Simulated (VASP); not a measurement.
Ti3Si (space group P6_3/mmc): computed properties

Calculation: r2SCAN meta-GGA, VASP's PBE PAW potentials (set 64) (plane waves; VASP 6.6.1).

* **space group**: P6_3/mmc (194)
* **cell**: a = 5.630 Å, b = 5.630 Å, c = 4.504 Å, α = 90.00°, β = 90.00°, γ = 120.00°
* **volume per atom**: 15.45 Å³/atom
* **band gap (over mesh and band path)**: none (metal, semimetal or under 0.01 eV)
* **density**: 4.61 g/cm³

Ti3Si has the hexagonal space group P6₃/mmc (No. 194), Pearson symbol hP8. Lattice parameters: a = b = 5.630 Å, c = 4.504 Å, α = β = 90.00°, γ = 120.00°. Ti on 6h sees 8 Ti at 2.729–2.901 Å and 4 Si at 2.749–2.815 Å (anticuboctahedral). Si on 2d has 12 Ti at 2.749–2.815 Å (anticuboctahedral). (Neighbours: up to the widest gap in distance over summed covalent radii, below 1.35, at either atom; cation-cation and far metal-metal contacts left out.)

The structure comes from a computed database's Ti3Si entry (P6_3/mmc); how it stands against other phases isn't given here. It was relaxed first. Symmetry was kept, so distortions that lower it aren't found.
